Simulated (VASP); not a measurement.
Calculation: PBEsol GGA, VASP's PBE PAW potentials (set 64) (plane waves; VASP).

Input for VASP

INCAR:
```
SYSTEM = PbI2
PREC = Accurate
ENCUT = 500
EDIFF = 1E-6
NELM = 100
ALGO = Normal
LREAL = .FALSE.
LASPH = .TRUE.
ISMEAR = 1
SIGMA = 0.1
GGA = PS
LMAXMIX = 4
LWAVE = .FALSE.
LCHARG = .FALSE.
IBRION = 2
ISIF = 3
NSW = 40
EDIFFG = -0.02
PSTRESS = 300
```

**POSCAR**
```
PbI2
1.0
  1.8374841245  -3.1826268118   0.0000000000
  1.8374841245   3.1826268118   0.0000000000
  0.0000000000   0.0000000000   6.7772208787
Pb I
1 2
Cartesian
  0.0000000000   0.0000000000   0.0000000000
  1.8374841245   1.0608777257   2.1304940228
  1.8374841245  -1.0608777257   4.6467268559
```

### KPOINTS
```
kpoints
0
G
  10 10 5
0 0 0
```

POTCAR, in this order: Pb_d I (PBE.64 set). Program: vasp_std.

Output

OSZICAR:
```
...
DAV:   1    -0.121123349491E+02   -0.88274E+01   -0.20762E+02  2730   0.314E+02    0.160E+01
DAV:   2    -0.766674407402E+01    0.44456E+01   -0.12616E+01  2656   0.565E+01    0.573E+00
DAV:   3    -0.661432122669E+01    0.10524E+01   -0.27662E+00  2634   0.260E+01    0.148E+00
DAV:   4    -0.654515299366E+01    0.69168E-01   -0.23754E-01  3232   0.688E+00    0.245E+00
DAV:   5    -0.653758191026E+01    0.75711E-02   -0.14555E-02  3142   0.140E+00    0.129E+00
DAV:   6    -0.653639946738E+01    0.11824E-02   -0.48909E-03  2290   0.739E-01    0.142E-01
DAV:   7    -0.653637643977E+01    0.23028E-04   -0.39116E-04  2722   0.227E-01    0.674E-02
DAV:   8    -0.653637462554E+01    0.18142E-05   -0.18011E-05  2720   0.639E-02    0.417E-02
DAV:   9    -0.653637619171E+01   -0.15662E-05   -0.25097E-06  1740   0.169E-02    0.169E-02
DAV:  10    -0.653637630537E+01   -0.11366E-06   -0.46929E-07  1110   0.877E-03
   3 F= 0.72515857E+01 E0= 0.72518803E+01  d E =-.194309E+00
       N       E                     dE             d eps       ncg     rms          rms(c)
DAV:   1    -0.648437044272E+01    0.52006E-01   -0.10630E-01  2738   0.554E+00    0.390E-01
DAV:   2    -0.648145186067E+01    0.29186E-02   -0.62088E-03  2654   0.148E+00    0.134E-01
DAV:   3    -0.648091101485E+01    0.54085E-03   -0.15006E-03  2720   0.650E-01    0.397E-02
DAV:   4    -0.648088672733E+01    0.24288E-04   -0.10103E-04  3196   0.127E-01    0.497E-02
DAV:   5    -0.648088704427E+01   -0.31694E-06   -0.14857E-05  2984   0.448E-02    0.151E-02
DAV:   6    -0.648088786151E+01   -0.81723E-06   -0.15111E-06  1388   0.116E-02
   4 F= 0.72508358E+01 E0= 0.72511279E+01  d E =-.195059E+00
       N       E                     dE             d eps       ncg     rms          rms(c)
DAV:   1    -0.645977390127E+01    0.21113E-01   -0.15807E-02  2736   0.215E+00    0.152E-01
DAV:   2    -0.645933994329E+01    0.43396E-03   -0.92106E-04  2658   0.571E-01    0.509E-02
DAV:   3    -0.645925988030E+01    0.80063E-04   -0.22420E-04  2724   0.252E-01    0.155E-02
DAV:   4    -0.645925695984E+01    0.29205E-05   -0.14869E-05  3138   0.487E-02    0.196E-02
DAV:   5    -0.645925767394E+01   -0.71410E-06   -0.18238E-06  1552   0.169E-02
   5 F= 0.72508388E+01 E0= 0.72511307E+01  d E =-.195056E+00
       N       E                     dE             d eps       ncg     rms          rms(c)
DAV:   1    -0.642834968937E+01    0.30907E-01   -0.38316E+00  2404   0.181E+01    0.139E+00
DAV:   2    -0.637423860615E+01    0.54111E-01   -0.19151E-01  2628   0.444E+00    0.771E-01
DAV:   3    -0.635701378827E+01    0.17225E-01   -0.34516E-02  3174   0.283E+00    0.355E-01
DAV:   4    -0.635546388112E+01    0.15499E-02   -0.33305E-03  3236   0.722E-01    0.255E-01
DAV:   5    -0.635518816965E+01    0.27571E-03   -0.55411E-04  2914   0.355E-01    0.655E-02
DAV:   6    -0.635519292531E+01   -0.47557E-05   -0.69285E-05  2790   0.701E-02    0.204E-02
DAV:   7    -0.635519227865E+01    0.64665E-06   -0.32845E-06  1822   0.266E-02
   6 F= 0.72083054E+01 E0= 0.72082754E+01  d E =-.425334E-01
       N       E                     dE             d eps       ncg     rms          rms(c)
DAV:   1    -0.629676051543E+01    0.58432E-01   -0.24426E+00  2424   0.146E+01    0.111E+00
DAV:   2    -0.626365399704E+01    0.33107E-01   -0.11756E-01  2678   0.361E+00    0.613E-01
DAV:   3    -0.625234001583E+01    0.11314E-01   -0.22730E-02  3164   0.233E+00    0.271E-01
DAV:   4    -0.625150043242E+01    0.83958E-03   -0.20905E-03  3246   0.532E-01    0.203E-01
DAV:   5    -0.625134133265E+01    0.15910E-03   -0.31854E-04  2986   0.267E-01    0.587E-02
DAV:   6    -0.625134333292E+01   -0.20003E-05   -0.38103E-05  3140   0.550E-02    0.164E-02
DAV:   7    -0.625134274489E+01    0.58804E-06   -0.17684E-06  1394   0.211E-02
   7 F= 0.71937709E+01 E0= 0.71938024E+01  d E =-.570680E-01
       N       E                     dE             d eps       ncg     rms          rms(c)
DAV:   1    -0.623706496895E+01    0.14278E-01   -0.39857E-02  2444   0.190E+00    0.141E-01
DAV:   2    -0.623653755808E+01    0.52741E-03   -0.18151E-03  2566   0.481E-01    0.774E-02
DAV:   3    -0.623635312778E+01    0.18443E-03   -0.38055E-04  3168   0.308E-01    0.337E-02
DAV:   4    -0.623634159144E+01    0.11536E-04   -0.32937E-05  3266   0.634E-02    0.255E-02
DAV:   5    -0.623633976600E+01    0.18254E-05   -0.47399E-06  2316   0.330E-02    0.790E-03
DAV:   6    -0.623633987957E+01   -0.11358E-06   -0.45127E-07  1100   0.759E-03
   8 F= 0.71936321E+01 E0= 0.71937036E+01  d E =-.572067E-01
       N       E                     dE             d eps       ncg     rms          rms(c)
DAV:   1    -0.624219307563E+01   -0.58533E-02   -0.57578E-03  2440   0.728E-01    0.535E-02
DAV:   2    -0.624211723122E+01    0.75844E-04   -0.26239E-04  2576   0.182E-01    0.297E-02
DAV:   3    -0.624209029114E+01    0.26940E-04   -0.55629E-05  3146   0.117E-01    0.128E-02
DAV:   4    -0.624208819798E+01    0.20932E-05   -0.40282E-06  2336   0.238E-02    0.941E-03
DAV:   5    -0.624208751685E+01    0.68113E-06   -0.13773E-06  1244   0.152E-02
   9 F= 0.71936395E+01 E0= 0.71936873E+01  d E =-.571993E-01
       N       E                     dE             d eps       ncg     rms          rms(c)
DAV:   1    -0.630289510686E+01   -0.60807E-01   -0.22042E-01  2608   0.631E+00    0.451E-01
DAV:   2    -0.629967709424E+01    0.32180E-02   -0.98819E-03  2676   0.159E+00    0.177E-01
DAV:   3    -0.629865075417E+01    0.10263E-02   -0.23859E-03  2732   0.814E-01    0.677E-02
DAV:   4    -0.629860141297E+01    0.49341E-04   -0.15201E-04  2918   0.124E-01    0.705E-02
DAV:   5    -0.629859009521E+01    0.11318E-04   -0.27406E-05  2844   0.711E-02    0.151E-02
DAV:   6    -0.629858916424E+01    0.93098E-06   -0.78112E-06  2444   0.439E-02
  10 F= 0.71932196E+01 E0= 0.71932790E+01  d E =-.419854E-03
       N       E                     dE             d eps       ncg     rms          rms(c)
DAV:   1    -0.627988729000E+01    0.18703E-01   -0.26200E-02  2608   0.216E+00    0.156E-01
DAV:   2    -0.627950345381E+01    0.38384E-03   -0.11837E-03  2654   0.552E-01    0.608E-02
DAV:   3    -0.627938326819E+01    0.12019E-03   -0.27958E-04  2746   0.279E-01    0.229E-02
DAV:   4    -0.627937848844E+01    0.47797E-05   -0.18272E-05  2910   0.429E-02    0.240E-02
DAV:   5    -0.627937824265E+01    0.24580E-06   -0.25705E-06  1958   0.242E-02
  11 F= 0.71930617E+01 E0= 0.71931121E+01  d E =-.577783E-03
       N       E                     dE             d eps       ncg     rms          rms(c)
DAV:   1    -0.623637784966E+01    0.43001E-01   -0.13712E-01  2606   0.489E+00    0.336E-01
DAV:   2    -0.623384759520E+01    0.25303E-02   -0.77790E-03  2642   0.126E+00    0.160E-01
DAV:   3    -0.623325737975E+01    0.59022E-03   -0.12954E-03  2742   0.586E-01    0.448E-02
DAV:   4    -0.623319646867E+01    0.60911E-04   -0.15228E-04  3290   0.170E-01    0.428E-02
DAV:   5    -0.623318968940E+01    0.67793E-05   -0.14396E-05  2804   0.497E-02    0.188E-02
DAV:   6    -0.623319002164E+01   -0.33224E-06   -0.20448E-06  1646   0.174E-02
  12 F= 0.71929666E+01 E0= 0.71931071E+01  d E =-.951448E-04
       N       E                     dE             d eps       ncg     rms          rms(c)
DAV:   1    -0.625379129080E+01   -0.20602E-01   -0.25364E-02  2608   0.212E+00    0.143E-01
DAV:   2    -0.625332909074E+01    0.46220E-03   -0.14262E-03  2642   0.535E-01    0.698E-02
DAV:   3    -0.625321797092E+01    0.11112E-03   -0.24198E-04  2744   0.251E-01    0.191E-02
DAV:   4    -0.625320515756E+01    0.12813E-04   -0.27742E-05  3284   0.723E-02    0.185E-02
DAV:   5    -0.625320248185E+01    0.26757E-05   -0.19829E-06  1606   0.209E-02    0.767E-03
DAV:   6    -0.625320209285E+01    0.38900E-06   -0.10886E-06  1068   0.106E-02
  13 F= 0.71928282E+01 E0= 0.71929257E+01  d E =-.233519E-03
```

### OUTCAR
```
------------------------ aborting loop because EDIFF is reached ----------------------------------------
  FORCE on cell =-STRESS in cart. coord.  units (eV):
  Direction    XX          YY          ZZ          XY          YZ          ZX
  --------------------------------------------------------------------------------------
  Total       13.4456166     13.4459151     13.4697225      0.0000000      0.0000000     -0.0000000
  in kB      299.9907689    299.9974298    300.5286077      0.0000000      0.0000000     -0.0000000
  external PRESSURE =       0.1722688 kB  Pullay stress =     300.0000000 kB
  volume of cell :       71.81
      direct lattice vectors                 reciprocal lattice vectors
     1.748374351 -3.028306826  0.000000000     0.285979945 -0.165108765  0.000000000
     1.748374351  3.028306826 -0.000000000     0.285979945  0.165108765  0.000000000
    -0.000000000  0.000000000  6.781396143     0.000000000  0.000000000  0.147462260
  FREE ENERGIE OF THE ION-ELECTRON SYSTEM (eV)
  ---------------------------------------------------
  free  energy   TOTEN  =        -6.2532020929 eV

  energy  without entropy=       -6.2529096809  energy(sigma->0) =       -6.25310462
  enthalpy is  TOTEN    =         7.1928281969 eV   P V=       13.4460302898

 reached required accuracy - stopping structural energy minimisation
```
(Selected blocks of OUTCAR.)

**CONTCAR**
```
PbI2
   1.00000000000000
     1.7483743514507215   -3.0283068262978041    0.0000000000000000
     1.7483743514507215    3.0283068262978041   -0.0000000000000000
    -0.0000000000000000    0.0000000000000000    6.7813961433971848
  Pb              I
     1     2
Direct
     0.0000000000000000    0.0000000000000000    0.0000000000000000
     0.3333330000000032    0.6666669999999968    0.3198682196605647
     0.6666669999999968    0.3333330000000032    0.6801317803394353
```

Energy and stress use the plane-wave basis of the starting cell. Without a dispersion term in the relaxation, distances and binding between the weakly bound layers, chains or molecules are unreliable, and so is what depends on them.

The compound is PbI2 in the 1T layered structure. This run relaxes it under an external pressure of 30 GPa. Symmetry was kept, so distortions that lower it aren't found.
